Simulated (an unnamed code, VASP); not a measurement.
# Cross-check of WSeS (2H WSSe monolayer) between VASP and the unnamed code

One calculation is typed for both programs; each brings its own data sets. How far apart do they land? Of the first pair: The structure shown is the start of the unnamed-code relaxation below; VASP solves that cell, so the two are compared at the walk's first step.

Program: the unnamed code. Level of theory: plane waves, with VASP 6.6.1 beside it; PBE. Results are calculated unless marked as measured.

### Step 1. Set-up

The cell holds 3 atoms: 1 W, 1 S and 1 Se. Cell: a = 3.253 Å, b = 3.253 Å, c = 16.550 Å, α = 90.0°, β = 90.0°, γ = 120.0°. As first built, before any earlier steps moved the atoms or strained the cell (in the runner's words): own sheet built from covalent radii; start for a relaxation. Vacuum lies along c.

### Step 2. The unnamed code: relaxation, PBE

The unnamed code runs on its PAW soft_1 files.

The two programs are compared at the cell with which this relaxation starts, whose forces are those of its first step.

The input, input.yaml:

```yaml
crystal:
  lattice:
    - [3.2530177757, 0.0, 0.0]
    - [-1.6265088878, 2.8171960327, 0.0]
    - [0.0, 0.0, 16.55]
  atoms:
    - { symbol: W, position: [0.0, 0.0, 0.5035602607] }
    - { symbol: S, position: [0.3333333333, 0.6666666667, 0.59641318] }
    - { symbol: Se, position: [0.3333333333, 0.6666666667, 0.4000265593] }
kpoints:
  mp_grid: { grid: [8, 8, 1] }
scf:
  occupations: { method: fermi_dirac, width: 0.05 }
  max_iter: 100
  lower_state_search: "off"
hamiltonian:
  xc: pbe
  pseudopotentials: { kind: paw, paw: { folder: soft_1 } }
relax:
  adjacent_minimum: "off"
  f_tol: 0.01
  max_steps: 60
  cell: { fix: [c, alpha, beta] }
```

Command:

```console
dft run input.yaml --threads 4 --pin off --max-ram 10240MiB --backend cpu --events-out ev --progress --plain --runs-dir out
```

Numbers of over 12 decimals in the logs are rounded to 6 here.

Log:

```text
Engine: dft, x86_64-unknown-linux-gnu
Pseudopotentials: kind: paw
Pseudopotential: W, paw, valence charge 14, recommended cutoff 420 eV (normal), soft_1/W.paw
Pseudopotential: S, paw, valence charge 6, recommended cutoff 420 eV (normal), soft_1/S.paw
Pseudopotential: Se, paw, valence charge 16, recommended cutoff 420 eV (normal), soft_1/Se.paw
Functional definition: PBE
  parameter kappa = 0.804
  parameter beta = 0.066725
  exchange = pbe_x(kappa = kappa, mu = beta*pi^2/3)
  correlation = pbe_c(beta = beta)
Crystal: 3 atoms, lattice volume = 151.671 Å³
Basis set: ecut = 420 eV, 3019 PW (Γ), exchange–correlation on 48×48×240 points (8 copies of the dense FFT grid, shifted against one another)
Bands: 22, of which v1, the nominal top of the filled ones, is band 18 counted from 1 (17 counted from 0)
Symmetry: 6 space group operations
Space group: P3m1 (ITA 156), of the structure as read, at distance tolerance 5.3e-5 Å
k-points: 10 of 64 (time reversal used)
Non-local potential: W, projectors of the file, l = 0: 3, l = 1: 2, l = 2: 2, l = 3: 1
Non-local potential: S, projectors of the file, l = 0: 2, l = 1: 2, l = 2: 1
Non-local potential: Se, projectors of the file, l = 0: 2, l = 1: 2, l = 2: 3, l = 3: 1
PAW form: soft (Blöchl's): semilocal exchange-correlation on the pseudo side does not see the compensation charge
PAW one-centre angular grid: W, 590 points (default); XC on 64 Gauss nodes
PAW one-centre angular grid: S, 110 points (default); XC on 64 Gauss nodes
PAW one-centre angular grid: Se, 590 points (default); XC on 64 Gauss nodes
Initial density: superposition of atomic densities (neutral atoms: chi_scale 0, normalization atom)
Initial wavefunctions: pseudopotential atomic-orbital guess
Functional: x = pbe(κ = 0.804, μ = 0.219515), c = pbe(β = 0.066725)
SCF iter   1: F=—  HF=-16759.501456 eV  |F-HF|=—  |Δ(HF+E_count)|=         —  Δρ=2.54e-2  dr2=1.42e0  ethr=3.10e-3  ⟨swp⟩=9.2  Hψ=1333  notcnv=0
preconditioner: auto → none  [insulator: Δε(μ)=1.935 eV  Ē_g=8.692 eV  σ=0.050 eV  W_gap=1.00  n_scr=10 (ndim 8)  ℏωp=12.8 eV  f_vac=0.591  D(μ)=0.00/eV (n_scr^D=0)  ε∞_Penn≈3.2]
SCF iter   2: F=—  HF=-16759.455667 eV  |F-HF|=—  |Δ(HF+E_count)|=   4.58e-2  Δρ=1.64e-2  dr2=2.75e0  ethr=3.10e-3  ⟨swp⟩=4.1  Hψ=528  notcnv=0
SCF iter   3: F=—  HF=-16759.353981 eV  |F-HF|=—  |Δ(HF+E_count)|=   1.02e-1  Δρ=1.31e-2  dr2=1.88e0  ethr=3.10e-3  ⟨swp⟩=3.9  Hψ=389  notcnv=0
SCF iter   4: F=—  HF=-16759.164970 eV  |F-HF|=—  |Δ(HF+E_count)|=   1.89e-1  Δρ=7.13e-3  dr2=3.20e-1  ethr=3.10e-3  ⟨swp⟩=2.5  Hψ=343  notcnv=0
SCF iter   5: F=—  HF=-16759.139666 eV  |F-HF|=—  |Δ(HF+E_count)|=   2.53e-2  Δρ=4.09e-3  dr2=9.46e-2  ethr=8.90e-4  ⟨swp⟩=2.8  Hψ=319  notcnv=0
SCF iter   6: F=—  HF=-16759.126785 eV  |F-HF|=—  |Δ(HF+E_count)|=   1.29e-2  Δρ=9.47e-4  dr2=2.57e-3  ethr=2.63e-4  ⟨swp⟩=2.2  Hψ=314  notcnv=0
SCF iter   7: F=—  HF=-16759.126508 eV  |F-HF|=—  |Δ(HF+E_count)|=   2.77e-4  Δρ=2.74e-4  dr2=1.56e-4  ethr=7.13e-6  ⟨swp⟩=2.1  Hψ=313  notcnv=0
SCF iter   8: F=—  HF=-16759.126507 eV  |F-HF|=—  |Δ(HF+E_count)|=   1.03e-6  Δρ=6.08e-5  dr2=7.25e-6  ethr=4.33e-7  ⟨swp⟩=2.2  Hψ=314  notcnv=0
SCF iter   9: F=—  HF=-16759.126454 eV  |F-HF|=—  |Δ(HF+E_count)|=   5.28e-5  Δρ=1.32e-5  dr2=3.44e-7  ethr=2.02e-8  ⟨swp⟩=2.0  Hψ=344  notcnv=0
SCF iter  10: F=-16759.126454 eV  HF=-16759.126454 eV  |F-HF|=5.56e-9  |Δ(HF+E_count)|=   1.87e-8  Δρ=2.58e-6  dr2=9.50e-9  ethr=2.78e-10  ⟨swp⟩=5.9  Hψ=928  notcnv=0
SCF 1 converged in 10 iterations: F = -16759.126454 eV  dr2 = 9.50e-9
  greatest PAW one-centre occupation: 1.000 electrons in one spin orbital (limit 2), on the Se atom at site 2 (counted from 0), in its partial waves of l = 2
relax step   1: F+E_penalty+E_count = -16759.12645408 eV  Δ(F+E_penalty+E_count) = +0.000e0 eV  max|allowed force component| = 1.230e-2 eV/Å  Δτ_max = 0.0000 Å  P = -0.023 GPa  Ω = 151.671 Å³  fix = [c, alpha, beta]  reactions: c -0.029 GPa  (10 SCF iters, dr2 threshold 1.00e-7 eV, accepted)
[...]
relax step   2: F+E_penalty+E_count = -16759.12645831 eV  Δ(F+E_penalty+E_count) = -4.230e-6 eV  max|allowed force component| = 1.322e-2 eV/Å  Δτ_max = 0.0009 Å  P = +0.017 GPa  Ω = 151.630 Å³  energy of the carried Pulay correction = +3.988e-6 eV  fix = [c, alpha, beta]  reactions: c +0.026 GPa  (6 SCF iters, dr2 threshold 9.46e-9 eV, accepted)
[...]
relax step   3: F+E_penalty+E_count = -16759.12646392 eV  Δ(F+E_penalty+E_count) = -5.607e-6 eV  max|allowed force component| = 9.470e-4 eV/Å  Δτ_max = 0.0006 Å  P = +0.000 GPa  Ω = 151.628 Å³  energy of the carried Pulay correction = +4.182e-6 eV  fix = [c, alpha, beta]  reactions: c -0.004 GPa  (6 SCF iters, dr2 threshold 1.09e-8 eV, accepted)
[...]
relax step   4: F+E_penalty+E_count = -16759.12646392 eV  Δ(F+E_penalty+E_count) = -3.638e-12 eV  max|allowed force component| = 9.409e-4 eV/Å  Δτ_max = 0.0000 Å  P = +0.000 GPa  Ω = 151.628 Å³  fix = [c, alpha, beta]  reactions: c -0.004 GPa  stress off target by 2.38e-3 GPa on what of the cell is left free  SCF on the basis re-selected at this cell (its energy is not comparable with the rows above)  (7 SCF iters)
basis re-selected at this cell: Δ(F+E_penalty+E_count) = -3.638e-12 eV, ΔP = -0.000 GPa vs the last step (what re-selecting the basis moved, of the pressure what is left beyond the Pulay correction that the steps carried, after the strain that the cell walked since its last selection, with what the two solves' SCF thresholds leave and, on support functions, any second-order correction that the steps lacked; it is no  [...]
SCF converged after 7 iterations
Free energy (F): -16759.126464 eV
Harris-Foulkes:  -16759.126464 eV  (|F-HF|=3.27e-11)
Internal energy: -16759.126464 eV  (E = F + TS)
E sigma→0 (E₀):  -16759.126464 eV
Fermi energy:    1.890757 eV
--- Per-component energies (eV) ---
  E_band       = -910.854733
  E_kinetic    = 637.874045
  E_local      = -22103.261782  (includes V_loc(G=0)·N_el)
  E_nonlocal   = -345.118817
  E_hartree    = 10831.746483
  E_xc         = -441.704529
  E_vxc        = -404.506452  (∫ρ·V_xc dr)
  E_paw        = -11315.987799  (= ΣΔE_a)
  E_vpaw       = -359.334567  (= ΣTr[D̂ρ^β])
  E_aug_tail   = -0.000224  (compensation charges beyond the density's cutoff)
  E_ewald      = 5977.326159
  E_smearing   = -0.000000  (= −TS)
  E_closure    = 0.000000  (closes the sum)
  Σ components = -16759.126464   (vs F -16759.126464, Δ=0.00e0)
--- Forces (eV/Å), atoms counted from 1 ---
  atom   1  W      0.00000000     0.00000000     0.00046377
  atom   2  S     -0.00000000    -0.00000000    -0.00094091
  atom   3  Se     0.00000000    -0.00000000     0.00047723
  max |Σ_I F_I| component: 8.32e-8 eV/Å
--- Stress (GPa, compression-positive) ---
        0.002380      -0.000000       0.000000
       -0.000000       0.002380       0.000000
        0.000000       0.000000      -0.004165
  P = ⅓ Tr σ = 0.0002 GPa (0.002 kbar)
--- Relaxed structure (3 steps of the walk, 3 accepted, 1 SCFs on fresh bases) ---
  F+E_penalty+E_count = -16759.12646392 eV   max|allowed force component| = 9.409e-4 eV/Å   (the final SCF, on the basis selected at the relaxed cell)
  cell:  # Å, volume = 151.6283 Å³
    - [3.252564, -2.8863547314842325e-11, 0]
    - [-1.626282, 2.816803, 0]
    - [0, 0, 16.55]
  atoms:
    - { symbol: W, position: [0, -3.700476795005639e-17, 0.503546] }
    - { symbol: S, position: [0.333333, 0.666667, 0.596407] }
    - { symbol: Se, position: [0.333333, 0.666667, 0.400047] }
```

Run time: 3.2 s. Hardware: 4 threads of Intel Xeon Platinum 8375C at 2.90GHz (Ice Lake), shared host; peak memory 0.49 GiB.

### Step 3. VASP: single point, PBE, start cell, pair 1

The same cell, functional, mesh and smearing now go to VASP, with its own data sets.

Lines of VASP's logs that name or quote its potential files are left out.

The input, INCAR:

```
SYSTEM = WSeS
PREC = Accurate
ENCUT = 520
EDIFF = 1E-06
NELM = 120
ISMEAR = -1
SIGMA = 0.05
LREAL = .FALSE.
ALGO = Normal
GGA = PE
NBANDS = 15
LASPH = .TRUE.
LORBIT = 11
LWAVE = .FALSE.
LCHARG = .FALSE.
ISIF = 2
GGA_COMPAT = .FALSE.
EFERMI = MIDGAP
```

The input, POSCAR:

```
WSeS
1.0
    3.2530180000      0.0000000000      0.0000000000
   -1.6265090000      2.8171960000      0.0000000000
    0.0000000000      0.0000000000     16.5500000000
W S Se
1 1 1
Direct
    0.0000000000      0.0000000000      0.5035602417
    0.3333333925      0.6666667850      0.5964131722
    0.3333333925      0.6666667850      0.4000265861
```

The input, KPOINTS:

```
Automatic mesh
0
Gamma
8 8 1
0 0 0
```

The projector-augmented-wave data sets are W, S and Se (PBE family, release 64).

Command:

```console
mpirun -np 1 vasp_std
```

Log:

```text
[banner, memory and clock lines left out]
running    1 mpi-ranks, on    1 nodes
 distrk:  each k-point on    1 cores,    1 groups
 distr:  one band on    1 cores,    1 groups

 POSCAR found type information on POSCAR W S Se
 POSCAR found :  3 types and       3 ions
 LDA part: xc-table for (Slater+PW92), standard interpolation
 POSCAR, INCAR and KPOINTS ok, starting setup
 FFT: planning ... GRIDC
 FFT: planning ... GRID_SOFT
 FFT: planning ... GRID
 WAVECAR not read
 entering main loop
       N       E                     dE             d eps       ncg     rms          rms(c)
DAV:   1     0.116064416185E+03    0.11606E+03   -0.63180E+03   300   0.912E+02
DAV:   2    -0.125783790413E+02   -0.12864E+03   -0.12113E+03   479   0.187E+02
DAV:   3    -0.237715318037E+02   -0.11193E+02   -0.11094E+02   433   0.605E+01
DAV:   4    -0.239636918342E+02   -0.19216E+00   -0.19151E+00   384   0.952E+00
DAV:   5    -0.239685508078E+02   -0.48590E-02   -0.48582E-02   419   0.142E+00    0.240E+01
DAV:   6    -0.228961994108E+02    0.10724E+01   -0.30581E+00   464   0.130E+01    0.992E+00
DAV:   7    -0.227631882635E+02    0.13301E+00   -0.12610E+00   377   0.861E+00    0.569E+00
DAV:   8    -0.226731416049E+02    0.90047E-01   -0.17580E-01   398   0.365E+00    0.803E-01
DAV:   9    -0.226721920168E+02    0.94959E-03   -0.29470E-02   426   0.115E+00    0.375E-01
DAV:  10    -0.226704565850E+02    0.17354E-02   -0.55218E-03   405   0.537E-01    0.191E-01
DAV:  11    -0.226703291855E+02    0.12740E-03   -0.62570E-04   398   0.199E-01    0.724E-02
DAV:  12    -0.226700868358E+02    0.24235E-03   -0.19257E-04   405   0.860E-02    0.466E-02
DAV:  13    -0.226699850347E+02    0.10180E-03   -0.96484E-05   405   0.510E-02    0.208E-02
DAV:  14    -0.226700095663E+02   -0.24532E-04   -0.19859E-05   370   0.252E-02    0.108E-02
DAV:  15    -0.226700535662E+02   -0.44000E-04   -0.19918E-05   370   0.199E-02    0.109E-02
DAV:  16    -0.226701146250E+02   -0.61059E-04   -0.96488E-06   391   0.134E-02    0.543E-03
DAV:  17    -0.226701704021E+02   -0.55777E-04   -0.31056E-06   369   0.990E-03    0.432E-03
DAV:  18    -0.226701806855E+02   -0.10283E-04   -0.71717E-07   371   0.518E-03    0.300E-03
DAV:  19    -0.226701960609E+02   -0.15375E-04   -0.77676E-07   322   0.305E-03    0.112E-03
DAV:  20    -0.226702106329E+02   -0.14572E-04   -0.74948E-07   308   0.268E-03    0.716E-04
DAV:  21    -0.226702118682E+02   -0.12353E-05   -0.46988E-08   311   0.928E-04    0.581E-04
DAV:  22    -0.226702129854E+02   -0.11173E-05   -0.73684E-08   283   0.698E-04    0.175E-04
DAV:  23    -0.226702131485E+02   -0.16307E-06   -0.11436E-08   339   0.333E-04
   1 F= -.22670213E+02 E0= -.22670213E+02  d E =-.107735E-08
```

[end of part 1 of 2]

[Lines on the potential files, build, host, timing and source positions are cut from VASP's logs without a mark.]

[Logs are printed without paths, hosts, clocks, repeated set-up lines and the standing remarks that a program may print on its own settings, such as how far it seeks lower states.]

[Hosts, paths, dates, database ids (printed as entryN), source tags and the programs' standing remarks are cut or masked in the printed files.]

[VASP runs that did not converge can be left out without a line of their own.]
